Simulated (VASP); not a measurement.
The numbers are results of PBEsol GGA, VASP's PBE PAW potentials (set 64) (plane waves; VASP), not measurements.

VASP input:

KPOINTS:
```
Automatic mesh
0
Gamma
9 9 9
0 0 0
```

INCAR:
```
SYSTEM=HfO2
PREC=Accurate; ENCUT=520; LREAL=.FALSE.
LASPH=.TRUE.
EDIFF=1E-7; NELM=100; ALGO=Normal
LMAXMIX=6
ISMEAR=-5
GGA=PS
ISIF=2
LWAVE=.FALSE.; LCHARG=.TRUE.; LORBIT=11
NEDOS=601
LEFG=.TRUE.
```

### POSCAR
```
HfO2
1
    0.0000000000     2.5104630632     2.5104630632
    2.5104630632     0.0000000000     2.5104630632
    2.5104630632     2.5104630632     0.0000000000
Hf O
1 2
Direct
  0.0000000000   0.0000000000   0.0000000000
  0.2500000000   0.2500000000   0.2500000000
  0.7500000000   0.7500000000   0.7500000000
```

POTCAR, in this order: Hf_pv O (PBE.64 set). Program: vasp_std.

The resulting files:

File OSZICAR:
```
       N       E                     dE             d eps       ncg     rms          rms(c)
DAV:   1     0.100659475056E+03    0.10066E+03   -0.13009E+04  1050   0.145E+03
DAV:   2    -0.330641082715E+02   -0.13372E+03   -0.13102E+03  1365   0.323E+02
DAV:   3    -0.368296957194E+02   -0.37656E+01   -0.37624E+01  1344   0.535E+01
DAV:   4    -0.368491177033E+02   -0.19422E-01   -0.19419E-01  1372   0.420E+00
DAV:   5    -0.368492763147E+02   -0.15861E-03   -0.15861E-03  1281   0.341E-01    0.526E+01
DAV:   6    -0.318019332188E+02    0.50473E+01   -0.26508E+01  1169   0.367E+01    0.454E+01
DAV:   7    -0.316810755362E+02    0.12086E+00   -0.70822E-01  1316   0.802E+00    0.291E+01
DAV:   8    -0.316459916639E+02    0.35084E-01   -0.17751E-01  1330   0.446E+00    0.509E+00
DAV:   9    -0.316372100975E+02    0.87816E-02   -0.32828E-02  1246   0.167E+00    0.177E+00
DAV:  10    -0.316370045917E+02    0.20551E-03   -0.35879E-03  1443   0.477E-01    0.271E-01
DAV:  11    -0.316369850193E+02    0.19572E-04   -0.21469E-04  1190   0.126E-01    0.172E-01
DAV:  12    -0.316369866315E+02   -0.16123E-05   -0.21087E-05  1401   0.367E-02    0.197E-02
DAV:  13    -0.316369869058E+02   -0.27427E-06   -0.16525E-06  1296   0.101E-02    0.984E-03
DAV:  14    -0.316369869315E+02   -0.25746E-07   -0.11826E-07   987   0.308E-03
   1 F= -.31636987E+02 E0= -.31636987E+02  d E =0.000000E+00
```

File OUTCAR:
```
------------------------ aborting loop because EDIFF is reached ----------------------------------------
  FORCE on cell =-STRESS in cart. coord.  units (eV):
  Direction    XX          YY          ZZ          XY          YZ          ZX
  --------------------------------------------------------------------------------------
  Total       -0.0244194     -0.0244194     -0.0244194      0.0000000      0.0000000     -0.0000000
  in kB       -1.2363858     -1.2363858     -1.2363858      0.0000000      0.0000000     -0.0000000
  external PRESSURE =      -1.2363858 kB  Pullay stress =       0.0000000 kB
  volume of cell :       31.64
      direct lattice vectors                 reciprocal lattice vectors
     0.000000000  2.510463063  2.510463063    -0.199166444  0.199166444  0.199166444
     2.510463063  0.000000000  2.510463063     0.199166444 -0.199166444  0.199166444
     2.510463063  2.510463063  0.000000000     0.199166444  0.199166444 -0.199166444
 POSITION                                       TOTAL-FORCE (eV/Angst)
 -----------------------------------------------------------------------------------
      0.00000      0.00000      0.00000         0.000000     -0.000000     -0.000000
      1.25523      1.25523      1.25523        -0.000000      0.000000     -0.000000
      3.76569      3.76569      3.76569        -0.000000      0.000000      0.000000
 -----------------------------------------------------------------------------------
    total drift:                                0.000000      0.000000      0.000000
  FREE ENERGIE OF THE ION-ELECTRON SYSTEM (eV)
  ---------------------------------------------------
  free  energy   TOTEN  =       -31.6369869315 eV

  energy  without entropy=      -31.6369869315  energy(sigma->0) =      -31.63698693

 total charge

# of ion       s       p       d       tot
------------------------------------------
    1        0.303   6.619   1.428   8.351
    2        1.557   3.549   0.000   5.107
    3        1.557   3.549   0.000   5.107
--------------------------------------------------
tot          3.418  13.718   1.428  18.565

 Electric field gradients after diagonalization (V/A^2)
 (convention: |V_zz| > |V_xx| > |V_yy|)
----------------------------------------------------------------------
 ion       V_xx      V_yy      V_zz     asymmetry (V_yy - V_xx)/ V_zz
----------------------------------------------------------------------
   1      -0.000    -0.000     0.001       0.000
   2       0.002     0.002    -0.005       0.000
   3       0.002     0.002    -0.005       0.000
```
(Selected blocks of OUTCAR.)

### OUTCAR
```
 val. band max:        4.3302032650   @ k =  -0.4444   0.4444   0.0000

 cond. band min:       8.1955298452   @ k =   0.4444   0.4444   0.0000


 Fermi energy:         4.3577726234

 k-point     1 :       0.0000    0.0000    0.0000
  band No.  band energies     occupation
      1     -25.1099      2.00000
      2     -25.1099      2.00000
      3     -25.1099      2.00000
      4     -14.4894      2.00000
      5     -11.2397      2.00000
      6      -1.1999      2.00000
      7      -1.1999      2.00000
      8      -1.1999      2.00000
      9       3.7536      2.00000
     10       3.7536      2.00000
     11       3.7536      2.00000
     12       8.2297      0.00000
     13       8.2297      0.00000
     14      10.2631      0.00000
     15      15.1751      0.00000

 k-point     2 :       0.1111    0.0000    0.0000
  band No.  band energies     occupation
      1     -25.1738      2.00000
      2     -25.1168      2.00000
      3     -25.1168      2.00000
      4     -14.3072      2.00000
      5     -11.3908      2.00000
      6      -1.0745      2.00000
      7      -1.0745      2.00000
      8      -0.8433      2.00000
      9       3.3734      2.00000
     10       3.5059      2.00000
     11       3.5059      2.00000
     12       8.4895      0.00000
     13       8.4895      0.00000
     14      10.7670      0.00000
     15      14.5395      0.00000

 k-point     3 :       0.2222    0.0000    0.0000
  band No.  band energies     occupation
      1     -25.3292      2.00000
      2     -25.1340      2.00000
      3     -25.1340      2.00000
      4     -13.8539      2.00000
      5     -11.7160      2.00000
      6      -0.7513      2.00000
      7      -0.7513      2.00000
      8       0.0262      2.00000
      9       2.5682      2.00000
     10       3.0192      2.00000
     11       3.0192      2.00000
     12       8.9367      0.00000
     13       8.9367      0.00000
     14      11.4736      0.00000
     15      13.8093      0.00000
...
```

Unless said otherwise, spin-orbit coupling is left out, though it shifts the bands of the heavy elements here.

The compound is HfO2 in the fluorite structure, the high-temperature cubic form, which is unstable at 0 K; the monoclinic form is the stable one. It was relaxed first. The band edges printed are the extremes on the 9×9×9 mesh, which misses the zone-boundary point X (0.5, 0.5, 0) next to them, so the gap read from them is somewhat too wide and their different k-points don't show that it is indirect. The electric field gradients are zero by symmetry at all sites; the small values printed are numerical noise.
